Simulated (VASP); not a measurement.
VASP runs on Pd (fcc) share one base input (PBE GGA, plane waves, VASP's PBE PAW potentials (set 64)) and change the settings named in each case.

POSCAR:
```
Pd
1
    0.0000000000     1.9198850000     1.9338420000
    1.9153160000     0.0000000000     1.9338420000
    1.9153160000     1.9198850000     0.0000000000
Pd
1
Direct
  0.0000000000   0.0000000000   0.0000000000
```

### INCAR
```
LMAXMIX = 4
LWAVE = .FALSE.
EDIFF = 1E-6   # SCF stop (eV)
SYSTEM = Pd
ALGO = Normal   # blocked Davidson
NELM = 100   # most electronic steps
LASPH = .TRUE.   # aspherical one-centre terms
LREAL = .FALSE.   # projection in real space or not
SIGMA = 0.1   # width (eV)
PREC = Accurate
LCHARG = .FALSE.
ISIF = 2   # forces and stress, cell fixed
ENCUT = 400
ISMEAR = 1   # Methfessel-Paxton
GGA = PE
```

File KPOINTS:
```
kpoints
0
Gamma
15 15 15
0 0 0
```

POTCAR, in this order: Pd (PBE.64 set). Program: vasp_std.

```json
[
 {"change": "base run", "E(σ→0) (eV/atom)": "-5.1763", "pressure (GPa)": "14.07", "plane waves": "274"},
 {"change": "PREC = Low", "E(σ→0) (eV/atom)": "-5.1770", "pressure (GPa)": "14.07", "plane waves": "274"},
 {"change": "PREC = Normal", "E(σ→0) (eV/atom)": "-5.1763", "pressure (GPa)": "14.07", "plane waves": "274"},
 {"change": "PREC = Single", "E(σ→0) (eV/atom)": "-5.1764", "pressure (GPa)": "14.07", "plane waves": "274"},
 {"change": "ADDGRID = .TRUE.", "E(σ→0) (eV/atom)": "-5.1763", "pressure (GPa)": "14.07", "plane waves": "274"},
 {"change": "LASPH = .FALSE.", "E(σ→0) (eV/atom)": "-5.1759", "pressure (GPa)": "14.07", "plane waves": "274"},
 {"change": "LREAL = Auto", "E(σ→0) (eV/atom)": "-5.1761", "pressure (GPa)": "14.10", "plane waves": "274"}
]
```

The compound is Pd in the fcc structure. The cell was not relaxed at this level, and is slightly strained from cubic to orthorhombic (Fmmm).
